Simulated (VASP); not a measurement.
Given:

```xyz
64
Lattice="10.9371 0.0000 0.0000 0.0000 10.9371 0.0000 0.0000 0.0000 10.9371" Properties=species:S:1:pos:R:3 pbc="T T T"
Si     5.4685     0.0000     0.0000
Si     6.8357     1.3671     1.3671
Si     8.2028     2.7343     0.0000
Si     9.5699     4.1014     1.3671
Si     8.2028     0.0000     2.7343
Si     9.5699     1.3671     4.1014
Si     0.0000     0.0000     0.0000
Si     1.3671     1.3671     1.3671
Si     2.7343     2.7343     0.0000
Si     4.1014     4.1014     1.3671
Si     5.4685     5.4685     0.0000
Si     6.8357     6.8357     1.3671
Si     8.2028     8.2028     0.0000
Si     9.5699     9.5699     1.3671
Si     2.7343     0.0000     2.7343
Si     4.1014     1.3671     4.1014
Si     5.4685     2.7343     2.7343
Si     6.8404     4.1485     4.1414
Si     8.2028     5.4685     2.7343
Si     9.5699     6.8357     4.1014
Si     5.4685     0.0000     5.4685
Si     6.8357     1.3671     6.8357
Si     8.2028     2.7343     5.4685
Si     9.5699     4.1014     6.8357
Si     8.2028     0.0000     8.2028
Si     9.5699     1.3671     9.5699
Si     0.0000     5.4685     0.0000
Si     1.3671     6.8357     1.3671
Si     2.7343     8.2028     0.0000
Si     4.1014     9.5699     1.3671
Si     0.0000     2.7343     2.7343
Si     1.3671     4.1014     4.1014
Si     2.7343     5.4685     2.7343
Si     4.1121     6.8549     4.1055
Si     5.4685     8.2028     2.7343
Si     6.8357     9.5699     4.1014
Si     0.0000     0.0000     5.4685
Si     1.3671     1.3671     6.8357
Si     2.7343     2.7343     5.4685
Si     4.1136     4.1486     6.8524
Si     6.8117     6.7944     6.8532
Si     8.2028     8.2028     5.4685
Si     9.5699     9.5699     6.8357
Si     2.7343     0.0000     8.2028
Si     4.1014     1.3671     9.5699
Si     5.4685     2.7343     8.2028
Si     6.8357     4.1014     9.5699
Si     8.2028     5.4685     8.2028
Si     9.5699     6.8357     9.5699
Si     0.0000     8.2028     2.7343
Si     1.3671     9.5699     4.1014
Si     0.0000     5.4685     5.4685
Si     1.3671     6.8357     6.8357
Si     2.7343     8.2028     5.4685
Si     4.1014     9.5699     6.8357
Si     0.0000     2.7343     8.2028
Si     1.3671     4.1014     9.5699
Si     2.7343     5.4685     8.2028
Si     4.1014     6.8357     9.5699
Si     5.4685     8.2028     8.2028
Si     6.8357     9.5699     9.5699
Si     0.0000     8.2028     8.2028
Si     1.3671     9.5699     9.5699
In     5.4632     5.4408     5.5074
```
Cell charge +1.

Calculation: PBE GGA, VASP's PBE PAW potentials (set 64) (plane waves; VASP). Run with PREC = Normal, LREAL = Auto, ISYM = 0, NELECT = 254.0, EDIFF = 1E-5, 400 eV cut-off, 1×1×1 Γ-centred mesh, Gaussian smearing of 0.050 eV, potentials Si In.

The cell is charged, with a uniform compensating background. The supercell is sampled at Γ alone, which is coarse: total energies, pressure and levels can be off, energies of defects by several tenths of an eV.

Question: The ions are relaxed. Which structure does the run end with?

Answer: 
```xyz
64
Lattice="10.9371 0.0000 0.0000 0.0000 10.9371 0.0000 0.0000 0.0000 10.9371" Properties=species:S:1:pos:R:3 pbc="T T T"
Si     5.4578    10.9319    10.9340
Si     6.8494     1.3574     1.3614
Si     8.2027     2.7301    10.9315
Si     9.5942     4.1025     1.3566
Si     8.2027    10.9292     2.7333
Si     9.5960     1.3532     4.1046
Si    10.9332    10.9338    10.9345
Si     1.3733     1.3734     1.3745
Si     2.7313     2.7316     0.0024
Si     4.1096     4.1089     1.3760
Si     5.4670     5.4670    10.9339
Si     6.8346     6.8346     1.3756
Si     8.1972     8.1981     0.0025
Si     9.5744     9.5748     1.3727
Si     2.7309     0.0031     2.7328
Si     4.1107     1.3760     4.1084
Si     5.4726     2.7068     2.7062
Si     6.9629     4.0097     4.0127
Si     8.2297     5.4493     2.6948
Si     9.5734     6.8294     4.1008
Si     5.4667    10.9335     5.4665
Si     6.8345     1.3759     6.8328
Si     8.2329     2.6943     5.4493
Si     9.5743     4.1003     6.8309
Si     8.1948     0.0036     8.1969
Si     9.5745     1.3709     9.5752
Si    10.9296     5.4590    10.9345
Si     1.3571     6.8501     1.3613
Si     2.7303     8.2038    10.9321
Si     4.1029     9.5958     1.3573
Si     0.0023     2.7306     2.7318
Si     1.3748     4.1099     4.1077
Si     2.7060     5.4711     2.7051
Si     4.0062     6.9646     4.0112
Si     5.4494     8.2297     2.6947
Si     6.8299     9.5725     4.1011
Si    10.9298    10.9317     5.4602
Si     1.3599     1.3602     6.8504
Si     2.7078     2.7082     5.4679
Si     4.0056     4.0078     6.9717
Si     6.9727     6.9735     6.9815
Si     8.2168     8.2162     5.4564
Si     9.5882     9.5907     6.8530
Si     2.7325    10.9301     8.2025
Si     4.1041     1.3534     9.5970
Si     5.4518     2.6942     8.2325
Si     6.8317     4.0996     9.5773
Si     8.2217     5.4554     8.2230
Si     9.5924     6.8516     9.5939
Si    10.9295     8.2035     2.7337
Si     1.3521     9.5978     4.1062
Si    10.9340     5.4667     5.4665
Si     1.3740     6.8355     6.8346
Si     2.6924     8.2334     5.4505
Si     4.1006     9.5736     6.8316
Si    10.9303     2.7326     8.2030
Si     1.3517     4.1052     9.5989
Si     2.6922     5.4530     8.2346
Si     4.0993     6.8325     9.5782
Si     5.4555     8.2225     8.2247
Si     6.8506     9.5944     9.5948
Si     0.0015     8.1973     8.1973
Si     1.3706     9.5752     9.5755
In     5.4399     5.4429     5.4428
```
Cell charge +1.

Question: How much energy does the relaxation gain?

Answer: The energy (σ→0) changes by -20.1 meV/atom, in 15 ionic steps.

The cell is a supercell with a defect, built from Si (diamond): In_Si, charge +1. The run is not spin-polarised, so no state with unpaired spins was tried.
